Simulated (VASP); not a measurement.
A VASP calculation is set up with these files.

**KPOINTS**
```
Automatic mesh
0
Gamma
5 5 5
0 0 0
```

File POSCAR:
```
Na2S
1
    0.0000000000     3.2700000000     3.2700000000
    3.2700000000     0.0000000000     3.2700000000
    3.2700000000     3.2700000000     0.0000000000
Na S
2 1
Direct
  0.2500000000   0.2500000000   0.2500000000
  0.7500000000   0.7500000000   0.7500000000
  0.0000000000   0.0000000000   0.0000000000
```

**INCAR**
```
SYSTEM = Na2S
PREC = Accurate
ENCUT = 400
EDIFF = 1E-6
NELM = 4
ALGO = Normal
LREAL = .FALSE.
LASPH = .TRUE.
ISMEAR = 0
SIGMA = 0.05
GGA = PE
LWAVE = .FALSE.
LCHARG = .FALSE.
ISIF = 2
```

POTCAR, in this order: Na_pv S (PBE.64 set). Program: vasp_std.

Question: Does this input run properly? What does VASP do?

Answer: There is a fault: NELM is too small, so the electronic loop ends before EDIFF is met. The run did not converge; its last values are not results. Against the sound run, the energy per atom (σ→0) drops by 0.282 eV/atom; the pressure rises by 21.44 GPa; the band gap goes up by 1.13 eV.

standard output:
```
 POSCAR found type information on POSCAR NaS
 POSCAR found :  2 types and       3 ions
 Reading from existing POTCAR
 Reading from existing POTCAR
 LDA part: xc-table for (Slater+PW92), standard interpolation
 POSCAR, INCAR and KPOINTS ok, starting setup
 WAVECAR not read
 entering main loop
       N       E                     dE             d eps       ncg     rms          rms(c)
DAV:   1     0.132075415551E+03    0.13208E+03   -0.95032E+03   280   0.128E+03
DAV:   2    -0.692471271414E+00   -0.13277E+03   -0.12964E+03   322   0.334E+02
DAV:   3    -0.106384421888E+02   -0.99460E+01   -0.98673E+01   328   0.953E+01
DAV:   4    -0.108212456173E+02   -0.18280E+00   -0.18271E+00   358   0.131E+01

 -----------------------------------------------------------------------------
|                                                                             |
|           W    W    AA    RRRRR   N    N  II  N    N   GGGG   !!!           |
|           W    W   A  A   R    R  NN   N  II  NN   N  G    G  !!!           |
|           W    W  A    A  R    R  N N  N  II  N N  N  G       !!!           |
|           W WW W  AAAAAA  RRRRR   N  N N  II  N  N N  G  GGG   !            |
|           WW  WW  A    A  R   R   N   NN  II  N   NN  G    G                |
|           W    W  A    A  R    R  N    N  II  N    N   GGGG   !!!           |
|                                                                             |
|     The electronic self-consistency was not achieved in the given           |
|     number of steps (NELM). The forces and other quantities evaluated       |
|     might not be reliable so examine the results carefully. If you find     |
|     spurious results, we suggest increasing NELM, if you were close to      |
|     convergence or switching to a different ALGO or adjusting the           |
|     density mixing parameters otherwise.                                    |
|                                                                             |
 -----------------------------------------------------------------------------

   1 F= -.10821246E+02 E0= -.10821246E+02  d E =-.713393E-14
```

### OUTCAR
```
------------------------ aborting loop EDIFF was not reached (unconverged)  ----------------------------
  FORCE on cell =-STRESS in cart. coord.  units (eV):
  Direction    XX          YY          ZZ          XY          YZ          ZX
  --------------------------------------------------------------------------------------
  Total        9.4436646      9.4436646      9.4436646      0.0000000     -0.0000000      0.0000000
  in kB      216.3604544    216.3604544    216.3604544      0.0000000     -0.0000000      0.0000000
  external PRESSURE =     216.3604544 kB  Pullay stress =       0.0000000 kB
  volume of cell :       69.93
      direct lattice vectors                 reciprocal lattice vectors
     0.000000000  3.270000000  3.270000000    -0.152905199  0.152905199  0.152905199
     3.270000000  0.000000000  3.270000000     0.152905199 -0.152905199  0.152905199
     3.270000000  3.270000000  0.000000000     0.152905199  0.152905199 -0.152905199
 POSITION                                       TOTAL-FORCE (eV/Angst)
 -----------------------------------------------------------------------------------
      1.63500      1.63500      1.63500        -0.000000     -0.000000     -0.000000
      4.90500      4.90500      4.90500         0.000000      0.000000      0.000000
      0.00000      0.00000      0.00000        -0.000000      0.000000     -0.000000
 -----------------------------------------------------------------------------------
    total drift:                                0.000000     -0.000000      0.000000
  FREE ENERGIE OF THE ION-ELECTRON SYSTEM (eV)
  ---------------------------------------------------
  free  energy   TOTEN  =       -10.8212456173 eV

  energy  without entropy=      -10.8212456173  energy(sigma->0) =      -10.82124562
```
(Selected blocks of OUTCAR.)

To mend it, set NELM = 100.

The mended run (PBE GGA, plane waves, VASP's PBE PAW potentials (set 64)) converges, and its OSZICAR ends with
```
   1 F= -.99741849E+01 E0= -.99741849E+01  d E =-.183869E-11
```

The compound is Na2S in the antifluorite structure. The cell was not relaxed at this level.
